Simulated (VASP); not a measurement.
VASP input:

### KPOINTS
```
Automatic mesh
0
Gamma
7 7 7
0 0 0
```

INCAR:
```
SYSTEM = LiCl
PREC = Accurate
ENCUT = 300
EDIFF = 1E-6
NELM = 100
ALGO = Normal
LREAL = .FALSE.
LASPH = .TRUE.
ISMEAR = 0
SIGMA = 0.05
GGA = PE
LWAVE = .FALSE.
LCHARG = .FALSE.
ISIF = 3
IBRION = 2
NSW = 40
EDIFFG = -0.01
```

### POSCAR
```
LiCl
1
    0.0000000000     2.6214000000     2.6214000000
    2.6214000000     0.0000000000     2.6214000000
    2.6214000000     2.6214000000     0.0000000000
Li Cl
1 1
Direct
  0.0000000000   0.0000000000   0.0000000000
  0.5000000000   0.5000000000   0.5000000000
```

POTCAR, in this order: Li_sv Cl (PBE.64 set). Program: vasp_std.

Output of the run:

### standard output
```
 POSCAR found type information on POSCAR LiCl
 POSCAR found :  2 types and       2 ions
 Reading from existing POTCAR
 Reading from existing POTCAR
 LDA part: xc-table for (Slater+PW92), standard interpolation
 POSCAR, INCAR and KPOINTS ok, starting setup
 WAVECAR not read
 entering main loop
       N       E                     dE             d eps       ncg     rms          rms(c)
DAV:   1     0.291739063045E+02    0.29174E+02   -0.30540E+03   368   0.670E+02
DAV:   2    -0.673509852428E+01   -0.35909E+02   -0.34964E+02   448   0.140E+02
DAV:   3    -0.809146639830E+01   -0.13564E+01   -0.13543E+01   450   0.309E+01
DAV:   4    -0.811727941160E+01   -0.25813E-01   -0.25806E-01   506   0.448E+00
DAV:   5    -0.811765883491E+01   -0.37942E-03   -0.37942E-03   491   0.451E-01    0.288E+00
DAV:   6    -0.799210266768E+01    0.12556E+00   -0.23602E-01   402   0.286E+00    0.197E+00
DAV:   7    -0.800588925324E+01   -0.13787E-01   -0.82107E-02   438   0.185E+00    0.103E+00
DAV:   8    -0.801298163854E+01   -0.70924E-02   -0.11140E-02   377   0.929E-01    0.136E-01
DAV:   9    -0.801303241804E+01   -0.50779E-04   -0.68082E-04   463   0.222E-01    0.503E-02
DAV:  10    -0.801311644619E+01   -0.84028E-04   -0.15301E-04   371   0.109E-01    0.342E-02
DAV:  11    -0.801311883695E+01   -0.23908E-05   -0.11262E-05   495   0.282E-02    0.412E-03
DAV:  12    -0.801311878383E+01    0.53127E-07   -0.79144E-07   386   0.747E-03
   1 F= -.80131188E+01 E0= -.80131188E+01  d E =-.801312E+01
 bond charge predicted
       N       E                     dE             d eps       ncg     rms          rms(c)
DAV:   1    -0.832783012834E+01   -0.31471E+00   -0.50244E+00   360   0.164E+01    0.351E+00
DAV:   2    -0.808829433861E+01    0.23954E+00   -0.55732E-01   367   0.503E+00    0.110E+00
DAV:   3    -0.806485642014E+01    0.23438E-01   -0.11960E-01   387   0.220E+00    0.803E-01
DAV:   4    -0.806532354752E+01   -0.46713E-03   -0.30716E-03   417   0.486E-01    0.103E-01
DAV:   5    -0.806527967927E+01    0.43868E-04   -0.40918E-04   391   0.149E-01    0.360E-02
DAV:   6    -0.806528132941E+01   -0.16501E-05   -0.10840E-05   392   0.322E-02    0.199E-02
DAV:   7    -0.806528251673E+01   -0.11873E-05   -0.37187E-06   372   0.140E-02    0.773E-04
DAV:   8    -0.806528242441E+01    0.92317E-07   -0.66170E-08   180   0.269E-03
   2 F= -.80652824E+01 E0= -.80652824E+01  d E =-.521636E-01
 trial-energy change:   -0.052164  1 .order   -0.051116   -0.069426   -0.032806
 bond charge predicted
       N       E                     dE             d eps       ncg     rms          rms(c)
DAV:   1    -0.820613086000E+01   -0.14085E+00   -0.24746E+00   361   0.115E+01    0.243E+00
DAV:   2    -0.809151052734E+01    0.11462E+00   -0.26606E-01   365   0.358E+00    0.777E-01
DAV:   3    -0.807861828168E+01    0.12892E-01   -0.61088E-02   387   0.159E+00    0.545E-01
DAV:   4    -0.807866592495E+01   -0.47643E-04   -0.15290E-03   451   0.340E-01    0.697E-02
DAV:   5    -0.807863509561E+01    0.30829E-04   -0.24459E-04   377   0.113E-01    0.268E-02
DAV:   6    -0.807863639207E+01   -0.12965E-05   -0.62692E-06   401   0.244E-02    0.148E-02
DAV:   7    -0.807863726414E+01   -0.87207E-06   -0.22447E-06   225   0.110E-02
   3 F= -.80786373E+01 E0= -.80786373E+01  d E =-.655185E-01
 ZBRENT: extrapolating
 bond charge predicted
       N       E                     dE             d eps       ncg     rms          rms(c)
DAV:   1    -0.808123739967E+01   -0.26010E-02   -0.46787E-02   361   0.157E+00    0.323E-01
DAV:   2    -0.807908405812E+01    0.21533E-02   -0.50668E-03   365   0.501E-01    0.107E-01
DAV:   3    -0.807882366700E+01    0.26039E-03   -0.12011E-03   387   0.224E-01    0.717E-02
DAV:   4    -0.807882565682E+01   -0.19898E-05   -0.30636E-05   467   0.472E-02    0.833E-03
DAV:   5    -0.807882464531E+01    0.10115E-05   -0.61024E-06   364   0.168E-02    0.396E-03
DAV:   6    -0.807882495458E+01   -0.30927E-06   -0.14645E-07   180   0.371E-03
   4 F= -.80788250E+01 E0= -.80788250E+01  d E =-.657062E-01
 reached required accuracy - stopping structural energy minimisation
```

**OUTCAR**
```
------------------------ aborting loop because EDIFF is reached ----------------------------------------
  FORCE on cell =-STRESS in cart. coord.  units (eV):
  Direction    XX          YY          ZZ          XY          YZ          ZX
  --------------------------------------------------------------------------------------
  Total        0.0044713      0.0044713      0.0044713      0.0000000      0.0000000     -0.0000000
  in kB        0.2263581      0.2263581      0.2263581      0.0000000      0.0000000     -0.0000000
  external PRESSURE =       0.2263581 kB  Pullay stress =       0.0000000 kB
  volume of cell :       31.65
      direct lattice vectors                 reciprocal lattice vectors
     0.000000000  2.510564955  2.510564955    -0.199158360  0.199158360  0.199158360
     2.510564955  0.000000000  2.510564955     0.199158360 -0.199158360  0.199158360
     2.510564955  2.510564955  0.000000000     0.199158360  0.199158360 -0.199158360
  FREE ENERGIE OF THE ION-ELECTRON SYSTEM (eV)
  ---------------------------------------------------
  free  energy   TOTEN  =        -8.0788249546 eV

  energy  without entropy=       -8.0788249546  energy(sigma->0) =       -8.07882495

 reached required accuracy - stopping structural energy minimisation
```
(Selected blocks of OUTCAR.)

### Question
Read the log: what went wrong, and how is it fixed?

### Answer
The cause: ENCUT is too low for a cell relaxation, so Pulay stress biases the volume. The run ends without an error. Against the sound run, the energy per atom (σ→0) falls by 0.346 eV/atom; the band gap rises by 0.59 eV; the volume falls by 7.3 %. To mend it, set ENCUT = 520.

The mended run (PBE GGA, plane waves, VASP's PBE PAW potentials (set 64)) converges, and its OSZICAR ends with
```
   3 F= -.73871677E+01 E0= -.73871677E+01  d E =-.103869E-01
```

The compound is LiCl in the rock salt structure.
